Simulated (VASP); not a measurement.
These are PBE GGA, VASP's PBE PAW potentials (set 64) (plane waves; VASP) values and carry that method's errors.

Input for VASP

### KPOINTS
```
K-points
0
gamma
 12 12 9
0 0 0
```

**POSCAR**
```
FePt
1
    2.7200000000     0.0000000000     0.0000000000
    0.0000000000     2.7200000000     0.0000000000
    0.0000000000     0.0000000000     3.7100000000
Fe Pt
1 1
Direct
  0.0000000000   0.0000000000   0.0000000000
  0.5000000000   0.5000000000   0.5000000000
```

INCAR:
```
ALGO=Normal
EDIFF=1E-6
ENCUT=400
GGA=PE
ISIF=2
ISMEAR=1
ISPIN=2
LASPH=.TRUE.
LCHARG=.FALSE.
LMAXMIX=6
LORBIT=10
LREAL=.FALSE.
LWAVE=.FALSE.
MAGMOM=0.6 0.0
NELM=100
PREC=Accurate
SIGMA=0.1
SYSTEM=FePt
```

POTCAR, in this order: Fe Pt (PBE.64 set). Program: vasp_std.

The run wrote:

File OSZICAR:
```
       N       E                     dE             d eps       ncg     rms          rms(c)
DAV:   1     0.877996269032E+02    0.87800E+02   -0.74639E+03  7536   0.124E+03
DAV:   2    -0.115219278454E+02   -0.99322E+02   -0.90923E+02  7600   0.264E+02
DAV:   3    -0.158574446975E+02   -0.43355E+01   -0.40092E+01  8826   0.646E+01
DAV:   4    -0.159274489314E+02   -0.70004E-01   -0.69621E-01  8289   0.703E+00
DAV:   5    -0.159289040684E+02   -0.14551E-02   -0.14546E-02  9128   0.118E+00    0.155E+01
DAV:   6    -0.175076067749E+02   -0.15787E+01   -0.18352E+01  7910   0.897E+01    0.226E+01
DAV:   7    -0.144094785459E+02    0.30981E+01   -0.14204E+01  9575   0.960E+01    0.881E+00
DAV:   8    -0.142488034636E+02    0.16068E+00   -0.59261E-01  9274   0.126E+01    0.546E+00
DAV:   9    -0.144475510313E+02   -0.19875E+00   -0.12561E-01  9883   0.664E+00    0.670E+00
DAV:  10    -0.141263061920E+02    0.32124E+00   -0.19464E-01  9308   0.952E+00    0.362E+00
DAV:  11    -0.140533194186E+02    0.72987E-01   -0.11617E-01 10378   0.682E+00    0.197E+00
DAV:  12    -0.140547055055E+02   -0.13861E-02   -0.88025E-03 10330   0.157E+00    0.182E+00
DAV:  13    -0.140557187345E+02   -0.10132E-02   -0.27442E-02  9938   0.204E+00    0.925E-01
DAV:  14    -0.140648334148E+02   -0.91147E-02   -0.48589E-02 10079   0.241E+00    0.503E-01
DAV:  15    -0.140686017111E+02   -0.37683E-02   -0.33467E-02 10468   0.186E+00    0.429E-01
DAV:  16    -0.140695101676E+02   -0.90846E-03   -0.12967E-02 10542   0.133E+00    0.394E-01
DAV:  17    -0.140694453823E+02    0.64785E-04   -0.24600E-03 10095   0.837E-01    0.243E-01
DAV:  18    -0.140695189519E+02   -0.73570E-04   -0.39481E-04 10811   0.222E-01    0.205E-01
DAV:  19    -0.140694187254E+02    0.10023E-03   -0.10037E-03  9631   0.353E-01    0.102E-01
DAV:  20    -0.140693247323E+02    0.93993E-04   -0.27064E-04  9945   0.245E-01    0.632E-02
DAV:  21    -0.140693419893E+02   -0.17257E-04   -0.47270E-04 10453   0.207E-01    0.168E-02
DAV:  22    -0.140693453884E+02   -0.33991E-05   -0.12707E-04 10697   0.103E-01    0.244E-02
DAV:  23    -0.140693519452E+02   -0.65568E-05   -0.40371E-05  9946   0.717E-02    0.564E-03
DAV:  24    -0.140693521925E+02   -0.24735E-06   -0.17197E-06  3855   0.134E-02
   1 F= -.14069352E+02 E0= -.14069670E+02  d E =0.954724E-03  mag=    -0.0001
```

OUTCAR:
```
------------------------ aborting loop because EDIFF is reached ----------------------------------------
  FORCE on cell =-STRESS in cart. coord.  units (eV):
  Direction    XX          YY          ZZ          XY          YZ          ZX
  --------------------------------------------------------------------------------------
  Total       -2.3874968     -2.3874968     -1.7984525      0.0000000      0.0000000     -0.0000000
  in kB     -139.3611335   -139.3611335   -104.9778922      0.0000000      0.0000000     -0.0000000
  external PRESSURE =    -127.9000531 kB  Pullay stress =       0.0000000 kB
  volume of cell :       27.45
      direct lattice vectors                 reciprocal lattice vectors
     2.720000000  0.000000000  0.000000000     0.367647059  0.000000000  0.000000000
     0.000000000  2.720000000  0.000000000     0.000000000  0.367647059  0.000000000
     0.000000000  0.000000000  3.710000000     0.000000000  0.000000000  0.269541779
 POSITION                                       TOTAL-FORCE (eV/Angst)
 -----------------------------------------------------------------------------------
      0.00000      0.00000      0.00000         0.000000      0.000000      0.000000
      1.36000      1.36000      1.85500         0.000000      0.000000      0.000000
 -----------------------------------------------------------------------------------
    total drift:                                0.000000     -0.000000     -0.000000
  FREE ENERGIE OF THE ION-ELECTRON SYSTEM (eV)
  ---------------------------------------------------
  free  energy   TOTEN  =       -14.0693521925 eV

  energy  without entropy=      -14.0703069167  energy(sigma->0) =      -14.06967043

 total charge

# of ion       s       p       d       tot
------------------------------------------
    1        0.397   0.436   6.238   7.072
    2        0.716   0.678   7.945   9.339
--------------------------------------------------
tot          1.113   1.114  14.184  16.411

 magnetization (x)

# of ion       s       p       d       tot
------------------------------------------
    1        0.000   0.000  -0.001  -0.001
    2        0.000   0.000  -0.000  -0.000
--------------------------------------------------
tot          0.000   0.000  -0.001  -0.001
```
(Selected blocks of OUTCAR.)

The compound is FePt in the L1_0 structure. The cell was not relaxed at this level. The run is one of a series of settings (MAGMOM = 0.6 0.0 against 3.0 0.0 in the base run), some of them coarse on purpose. From this small starting moment it converged to a non-magnetic solution. L1_0 FePt is a ferromagnet, so the energy, stress and moments above are those of a higher state, not of the ground state.
